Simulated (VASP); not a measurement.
# YGe2Rh2 (P1) in VASP: a series of runs

The runs below take YGe2Rh2 through single point, with PBE.

Everything below comes from runs of VASP 6.6.1. Logs are shortened: lines on timing, memory, paths and dates and some standing lists are left out, and cuts for length are marked.

**1. The cell of the first run**

The typed cell holds 5 atoms: a = 3.978 Å, b = 3.971 Å, c = 5.526 Å, α = 73.65°, β = 70.64°, γ = 91.85°.

**2. Single point, PBE**

INCAR reads:

```
SYSTEM = YGe2Rh2
PREC = Accurate ; ENCUT = 410
EDIFF = 1E-6 ; ISMEAR = 0
SIGMA = 0.1 ; LREAL = .False.
LASPH = .True. ; NELM = 120
ALGO = Normal ; ISIF = 2
LWAVE = .False. ; LCHARG = .False.
GGA = PE ; NBANDS = 42
GGA_COMPAT = .False.
```

KPOINTS reads:

```
Automatic mesh
0
Gamma
  4 4 3
  0 0 0
```

POSCAR reads:

```
YGe2Rh2
1.0
   -0.0649000000      3.9775180000      0.0384830000
    3.9681990000     -0.0649000000      0.1470850000
    1.7686980000      1.9084410000     -4.8747140000
Y Ge Rh
1 2 2
Direct
    0.0217819458     -0.0222845797      0.0310523873
    0.4113094720      0.3895842718      0.2271750558
    0.6260456534      0.6589443700      0.7423245646
    0.7657989562      0.2296306217      0.4837419100
    0.2538510442      0.7306768220      0.5151308467
```

Potentials or basis: VASP PAW PBE potentials, release 64 (Y_sv, Ge_d, Rh_pv).

Command:

```sh
> cat potpaw_PBE.64/Y_sv/POTCAR potpaw_PBE.64/Ge_d/POTCAR potpaw_PBE.64/Rh_pv/POTCAR > POTCAR
> mpirun -np 1 vasp_std > vasp.out
```

OUTCAR:

```text
SYSTEM = YGe2Rh2
   PREC = Accurate
   ENCUT = 410
   EDIFF = 1E-6
   ISMEAR = 0
   LREAL = .False.
   LASPH = .True.
   NELM = 120
   ISIF = 2
   GGA = PE

 ion  position               nearest neighbor table
   1  0.022  0.978  0.031-   4 2.84   2 2.86   3 2.95   2 2.99   2 3.00   5 3.03   2 3.04   3 3.05
                             5 3.14   4 3.17   3 3.20   5 3.22   4 3.33   5 3.35   4 3.40   3 3.44
   2  0.411  0.390  0.227-   4 2.30   5 2.32   3 2.42   4 2.45   5 2.58   1 2.86   1 2.99   1 3.00
                             1 3.04
   3  0.626  0.659  0.742-   5 2.22   4 2.25   5 2.36   2 2.42   4 2.48   1 2.95   1 3.05   1 3.20
                             1 3.44   1 3.53
   4  0.766  0.230  0.484-   3 2.25   2 2.30   2 2.45   3 2.48   5 2.72   5 2.82   5 2.83   1 2.84
                             5 2.89   1 3.17   1 3.33   1 3.40
   5  0.254  0.731  0.515-   3 2.22   2 2.32   3 2.36   2 2.58   4 2.72   4 2.82   4 2.83   4 2.89
                             1 3.03   1 3.14   1 3.22   1 3.35

  LATTYP: Found a triclinic cell.
 ALAT       =     3.9782335768
 B/A-ratio  =     1.4356344766
 C/A-ratio  =     3.6140452959
 COS(alpha) =     0.0148399745
 COS(beta)  =     0.6629901771
 COS(gamma) =     0.7190032216

  Lattice vectors:

 A1 = (   0.0649000000,  -3.9775180000,  -0.0384830000)
 A2 = (   4.0330990000,  -4.0424180000,   0.1086020000)
 A3 = (  -9.5752960000,  -9.7336770000,   4.5035780000)

Analysis of symmetry for initial positions (statically):
=====================================================================
 Subroutine PRICEL returns:
 Original cell was already a primitive cell.

 Routine SETGRP: Setting up the symmetry group for a
 triclinic supercell.

 Subroutine GETGRP returns: Found  1 space group operations
 (whereof  1 operations were pure point group operations)
 out of a pool of  2 trial point group operations.

The static configuration has the point symmetry C_1 .

Analysis of symmetry for dynamics (positions and initial velocities):
=====================================================================
 Subroutine PRICEL returns:
 Original cell was already a primitive cell.

 Routine SETGRP: Setting up the symmetry group for a
 triclinic supercell.

 Subroutine GETGRP returns: Found  1 space group operations
 (whereof  1 operations were pure point group operations)
 out of a pool of  2 trial point group operations.

The dynamic configuration has the point symmetry C_1 .

 Subroutine INISYM returns: Found  1 space group operations
 (whereof  1 operations are pure point group operations),
 and found     1 'primitive' translations

----------------------------------------------------------------------------------------
[... 105 lines left out ...]
   ISIF   =      2    stress and relaxation
   ISYM   =      2    0-nonsym 1-usesym 2-fastsym
   POTIM  = 0.5000    time-step for ionic-motion
   TEBEG  =    0.0;   TEEND  =   0.0 temperature during run
   PSTRESS=    0.0 pullay stress
   NELECT =      69.0000    total number of electrons
   NUPDOWN=      -1.0000    fix difference up-down
   EMIN   =  10.00;   EMAX   =-10.00  energy-range for DOS
   EFERMI =   0.00;   METHOD = LEGACY
   ISMEAR =     0;   SIGMA  =   0.10  broadening in eV -4-tet -1-fermi 0-gaus
   EFERMI_NEDOS =   21; number of points for ismear=-14 and -15
   IALGO  =     38    algorithm
   IMIX   =      4    mixing-type and parameters
     AMIX     =   0.40;   BMIX     =  1.00
     AMIX_MAG =   1.60;   BMIX_MAG =  1.00
  volume/ion in A,a.u.               =      15.65       105.64
  Fermi-wavevector in a.u.,A,eV,Ry     =   1.569743  2.966383 33.526001  2.464092
  Thomas-Fermi vector in A             =   2.671580
   LORBIT       =      0    0 simple, 1 ext, 2 COOP (PROOUT), +10 PAW based schemes
   GGA     = PE    functional components
   LHFCALC =     F    Hartree Fock is set to
   AEXX    =    0.0000 exact exchange contribution
   IVDW    =     0    specifies the selected vdW correction
   LEPSILON=     F    determine dielectric tensor
   LRPA    =     F    only Hartree local field effects (RPA)
 non-spin polarized calculation
 Gauss-broadening in eV      SIGMA  =   0.10
  energy-cutoff  :      410.00
  volume of cell :       78.27
 maximum number of plane-waves:      1493
 NGX is ok and might be reduce to    28
   NGX = 13   NGY = 13   NGZ = 19

 number of electron      68.9999987 magnetization

 Free energy of the ion-electron system (eV)
  ---------------------------------------------------
  ext. energy  EPLUGINS =         0.00000000
  ---------------------------------------------------
  free energy    TOTEN  =       -32.90348225 eV

  energy without entropy =      -32.89419896  energy(sigma->0) =      -32.89884061

 E-fermi :   9.3871     XC(G=0): -12.6132

 val. band max:        9.3854037409   @ k =   0.0000  -0.0000   0.3333
 cond. band min:       9.3986422568   @ k =   0.0000   0.0000   0.0000
 fundamental gap:      0.0132385159
 Fermi energy:         9.3871359021

 k-point     1 :       0.0000    0.0000    0.0000
  band No.  band energies     occupation
      1     -37.6212      2.00000
      2     -37.5651      2.00000
      3     -37.3943      2.00000
      4     -37.3519      2.00000
      5     -37.3099      2.00000
      6     -37.1793      2.00000
[... 1069 lines left out ...]
     41      14.0781      0.00000
     42      15.1383      0.00000

 [... further k-points ...]

------------------------ aborting loop because EDIFF is reached ----------------------------------------

  FORCE on cell =-STRESS in cart. coord.  units (eV):
  Direction    XX          YY          ZZ          XY          YZ          ZX
  --------------------------------------------------------------------------------------
  -------------------------------------------------------------------------------------
  Total       12.8117435     15.1322554     13.5381454      1.8938401     -3.3127943     -1.8755921
  in kB      262.2590545    309.7604154    277.1286524     38.7673015    -67.8135878    -38.3937598
  external PRESSURE =     283.0493741 kB  Pullay stress =       0.0000000 kB

 VOLUME and BASIS-vectors are now :
 -----------------------------------------------------------------------------
  energy-cutoff  :      410.00
  volume of cell :       78.27
      direct lattice vectors                 reciprocal lattice vectors
    -0.064900000  3.977518000  0.038483000     0.000455685  0.250470173  0.098223920
     3.968199000 -0.064900000  0.147085000     0.248665124  0.003172456  0.091465459
     1.768698000  1.908441000 -4.874714000     0.007506583  0.002073037 -0.201605028

 POSITION                                       TOTAL-FORCE (eV/Angst)
 -----------------------------------------------------------------------------------
      3.93328      0.08245     -0.00673        -0.035780     -0.730064      1.352077
      1.92106      2.04426     -1.03428        -1.072869     -0.722491      0.423693
      3.88714      3.86402     -3.49761        -1.881507      1.798663     -2.664373
      1.71711      3.95427     -2.29486         2.450685      1.424482     -0.144146
      3.79411      1.94537     -2.39388         0.539471     -1.770589      1.032749
 -----------------------------------------------------------------------------------
    total drift:                               -0.000527      0.000762      0.000477

  FREE ENERGIE OF THE ION-ELECTRON SYSTEM (eV)
  ---------------------------------------------------
  free  energy   TOTEN  =       -32.9034822493 eV

  energy  without entropy=      -32.8941989645  energy(sigma->0) =      -32.89884061
```

OSZICAR:

```text
N       E                     dE             d eps       ncg     rms          rms(c)
DAV:   1     0.699805313314E+03    0.69981E+03   -0.31752E+04  3040   0.342E+03
DAV:   2     0.623947718744E+02   -0.63741E+03   -0.61936E+03  2184   0.782E+02
DAV:   3    -0.290544926703E+02   -0.91449E+02   -0.89526E+02  2388   0.197E+02
DAV:   4    -0.342113601846E+02   -0.51569E+01   -0.51186E+01  3208   0.485E+01
DAV:   5    -0.344263290219E+02   -0.21497E+00   -0.21475E+00  3040   0.827E+00    0.372E+01
DAV:   6    -0.332488261316E+02    0.11775E+01   -0.44609E+00  3006   0.142E+01    0.212E+01
DAV:   7    -0.333176984132E+02   -0.68872E-01   -0.42668E+00  3114   0.131E+01    0.137E+01
DAV:   8    -0.329166740861E+02    0.40102E+00   -0.17030E+00  2744   0.894E+00    0.365E+00
DAV:   9    -0.329118216752E+02    0.48524E-02   -0.22284E-01  2880   0.348E+00    0.164E+00
DAV:  10    -0.329051047519E+02    0.67169E-02   -0.56070E-02  2456   0.242E+00    0.778E-01
DAV:  11    -0.329035474935E+02    0.15573E-02   -0.71487E-03  2568   0.895E-01    0.189E-01
DAV:  12    -0.329035096341E+02    0.37859E-04   -0.10972E-03  2566   0.275E-01    0.919E-02
DAV:  13    -0.329034826298E+02    0.27004E-04   -0.17065E-04  3072   0.156E-01    0.233E-02
DAV:  14    -0.329034820163E+02    0.61347E-06   -0.17468E-05  2710   0.377E-02    0.702E-03
DAV:  15    -0.329034822493E+02   -0.23306E-06   -0.20844E-06  1752   0.210E-02
   1 F= -.32903482E+02 E0= -.32898841E+02  d E =-.928328E-02
```

stdout:

```text
POSCAR found type information on POSCAR Y GeRh
 POSCAR found :  3 types and       5 ions
 scaLAPACK will be used
 LDA part: xc-table for (Slater+PW92), standard interpolation
 POSCAR, INCAR and KPOINTS ok, starting setup
 FFT: planning ... GRIDC
 FFT: planning ... GRID_SOFT
 FFT: planning ... GRID
 WAVECAR not read
 entering main loop
```

Run time: 57 s. Hardware: 1 thread of Intel Xeon 8481C, shared host; peak memory 0.22 GiB.

Results:

```yaml
Free_energy: -32.9035 eV
Pressure: 28.3 GPa
Largest_force: 3.725 eV/Å
Band_gap_on_the_k_mesh: zero (an odd number of electrons rules out a gap without spin polarisation)
```

Forces in eV/Å, atoms in the order of the input:
```
Y   -0.036 -0.730  1.352
Ge  -1.073 -0.722  0.424
Ge  -1.882  1.799 -2.664
Rh   2.451  1.424 -0.144
Rh   0.539 -1.771  1.033
```

Stress tensor (GPa, compression positive):
```
26.23  3.88 -3.84
 3.88 30.98 -6.78
-3.84 -6.78 27.71
```

Caveat: the k points lie up to 0.42 Å⁻¹ apart, too coarse for converged energies and pressures of a metal; forces of over 1 eV/Å act on the atoms, so gaps and moduli don't describe the material at rest.

(Part 1 of 2 ends here.)

The gap in the log of VASP goes by the Fermi energy; the results here count the filled bands.